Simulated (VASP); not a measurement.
Output of a VASP run:

### OSZICAR
```
...
DAV:   5    -0.280499338479E+02    0.46248E-09   -0.13824E-07  1004   0.197E-03    0.493E-04
DAV:   6    -0.280499338500E+02   -0.20332E-08   -0.50260E-09   708   0.451E-04
   2 F= -.28049934E+02 E0= -.28049934E+02  d E =-.638284E-05
       N       E                     dE             d eps       ncg     rms          rms(c)
DAV:   1    -0.280499255444E+02    0.83035E-05   -0.45539E-03  1064   0.275E-01    0.321E-02
DAV:   2    -0.280499446435E+02   -0.19099E-04   -0.20859E-04  1156   0.695E-02    0.146E-02
DAV:   3    -0.280499439681E+02    0.67534E-06   -0.54326E-06  1480   0.115E-02    0.929E-03
DAV:   4    -0.280499432953E+02    0.67285E-06   -0.54728E-06  1144   0.111E-02    0.413E-03
DAV:   5    -0.280499432985E+02   -0.32278E-08   -0.86946E-07  1144   0.487E-03    0.135E-03
DAV:   6    -0.280499433077E+02   -0.91604E-08   -0.32538E-08  1096   0.996E-04
   3 F= -.28049943E+02 E0= -.28049943E+02  d E =-.945770E-05
       N       E                     dE             d eps       ncg     rms          rms(c)
DAV:   1    -0.280499440840E+02   -0.78553E-06   -0.13395E-04  1060   0.456E-02    0.419E-03
DAV:   2    -0.280499446366E+02   -0.55253E-06   -0.61159E-06  1172   0.116E-02    0.272E-03
DAV:   3    -0.280499446210E+02    0.15551E-07   -0.81994E-08  1020   0.158E-03    0.189E-03
DAV:   4    -0.280499446040E+02    0.16987E-07   -0.13362E-07   988   0.163E-03    0.745E-04
DAV:   5    -0.280499446060E+02   -0.20036E-08   -0.20949E-08   968   0.651E-04
   4 F= -.28049945E+02 E0= -.28049945E+02  d E =-.129836E-05
       N       E                     dE             d eps       ncg     rms          rms(c)
DAV:   1    -0.280499351468E+02    0.94572E-05   -0.43082E-03  1024   0.258E-01    0.258E-02
DAV:   2    -0.280499523765E+02   -0.17230E-04   -0.19342E-04  1160   0.653E-02    0.130E-02
DAV:   3    -0.280499518819E+02    0.49455E-06   -0.25526E-06  1088   0.902E-03    0.879E-03
DAV:   4    -0.280499514150E+02    0.46694E-06   -0.36213E-06   984   0.847E-03    0.357E-03
DAV:   5    -0.280499514479E+02   -0.32900E-07   -0.52453E-07  1008   0.341E-03    0.133E-03
DAV:   6    -0.280499514580E+02   -0.10114E-07   -0.21430E-08   916   0.671E-04    0.110E-03
DAV:   7    -0.280499514193E+02    0.38627E-07   -0.13966E-07   996   0.171E-03    0.786E-04
DAV:   8    -0.280499514225E+02   -0.31896E-08   -0.35554E-08   944   0.745E-04
   5 F= -.28049951E+02 E0= -.28049951E+02  d E =-.681651E-05
       N       E                     dE             d eps       ncg     rms          rms(c)
DAV:   1    -0.280496122396E+02    0.33918E-03   -0.94039E-02  1008   0.121E+00    0.120E-01
DAV:   2    -0.280499880886E+02   -0.37585E-03   -0.41971E-03  1156   0.304E-01    0.609E-02
DAV:   3    -0.280499769634E+02    0.11125E-04   -0.55363E-05  1168   0.420E-02    0.411E-02
DAV:   4    -0.280499665031E+02    0.10460E-04   -0.81166E-05  1112   0.400E-02    0.168E-02
DAV:   5    -0.280499671790E+02   -0.67582E-06   -0.11688E-05  1144   0.161E-02    0.627E-03
DAV:   6    -0.280499674154E+02   -0.23641E-06   -0.57582E-07  1380   0.293E-03    0.507E-03
DAV:   7    -0.280499665985E+02    0.81686E-06   -0.32502E-06   992   0.809E-03    0.366E-03
DAV:   8    -0.280499666690E+02   -0.70491E-07   -0.72357E-07  1080   0.330E-03    0.549E-03
DAV:   9    -0.280499666462E+02    0.22767E-07   -0.46538E-08   976   0.102E-03    0.392E-03
DAV:  10    -0.280499666420E+02    0.42442E-08   -0.11953E-08   660   0.508E-04
   6 F= -.28049967E+02 E0= -.28049967E+02  d E =-.152195E-04
```

**OUTCAR**
```
------------------------ aborting loop because EDIFF is reached ----------------------------------------
  FORCE on cell =-STRESS in cart. coord.  units (eV):
  Direction    XX          YY          ZZ          XY          YZ          ZX
  --------------------------------------------------------------------------------------
  Total        0.0056063      0.0300290      0.0035506      0.0000000     -0.0000000      0.0000000
  in kB        0.0583176      0.3123660      0.0369344      0.0000000     -0.0000000      0.0000000
  external PRESSURE =       0.1358726 kB  Pullay stress =       0.0000000 kB
  volume of cell :      154.02
      direct lattice vectors                 reciprocal lattice vectors
     4.051581259  0.000000000  0.000000000     0.246817214  0.000000000  0.000000000
     0.000000000  6.017746857  0.000000000     0.000000000  0.166175152  0.000000000
     0.000000000  0.000000000  6.317264798     0.000000000  0.000000000  0.158296356
 POSITION                                       TOTAL-FORCE (eV/Angst)
 -----------------------------------------------------------------------------------
      0.00000     -0.00000      0.00000         0.000000      0.000000      0.000000
      2.02579      3.00887      3.15863         0.000000      0.000000      0.000000
      0.00000      1.54621      2.18977         0.000000     -0.000352     -0.000157
      2.02579      4.55508      0.96886         0.000000     -0.000352      0.000157
      2.02579      1.46267      5.34841        -0.000000      0.000352     -0.000157
     -0.00000      4.47154      4.12749         0.000000      0.000352      0.000157
 -----------------------------------------------------------------------------------
    total drift:                                0.000000      0.000000     -0.000000
  FREE ENERGIE OF THE ION-ELECTRON SYSTEM (eV)
  ---------------------------------------------------
  free  energy   TOTEN  =       -28.0499666420 eV

  energy  without entropy=      -28.0499666420  energy(sigma->0) =      -28.04996664

 reached required accuracy - stopping structural energy minimisation
```
(Selected blocks of OUTCAR.)

POSCAR:
```
CaCl2
1
    4.0515812591     0.0000000000     0.0000000000
    0.0000000000     6.0177468567    -0.0000000000
    0.0000000000     0.0000000000     6.3172647976
Ca Cl
2 4
Direct
  0.0000000000   0.0000000000   0.0000000000
  0.5000000000   0.5000000000   0.5000000000
  0.0000000000   0.2573816739   0.3459584309
  0.5000000000   0.7573816739   0.1540415691
  0.5000000000   0.2426183261   0.8459584309
  1.0000000000   0.7426183261   0.6540415691
```

### Question
Write an INCAR and KPOINTS that could have produced this output.

### Answer
This is not unique; one that fits is the input of the run itself, LDA (Ceperley-Alder, Perdew-Zunger), plane waves, VASP's LDA PAW potentials (set 64).

### INCAR
```
SYSTEM = CaCl2
PREC = Accurate; ENCUT = 400; LREAL = F
LASPH = T
EDIFF = 1E-8; NELM = 100; ALGO = Normal
ISMEAR = 0; SIGMA = 0.05
IBRION = 1; NSW = 30; ISIF = 2
EDIFFG = -0.001
LWAVE = F; LCHARG = F
```

KPOINTS:
```
kpoints
0
gamma
 5 4 3
0 0 0
```

POTCAR, in this order: Ca_sv Cl (LDA.64 set). Program: vasp_std.

The compound is CaCl2 in the sg58 structure. This run relaxes the ions in a fixed cell. Symmetry was kept, so distortions that lower it aren't found. The start is the result of an earlier pass.
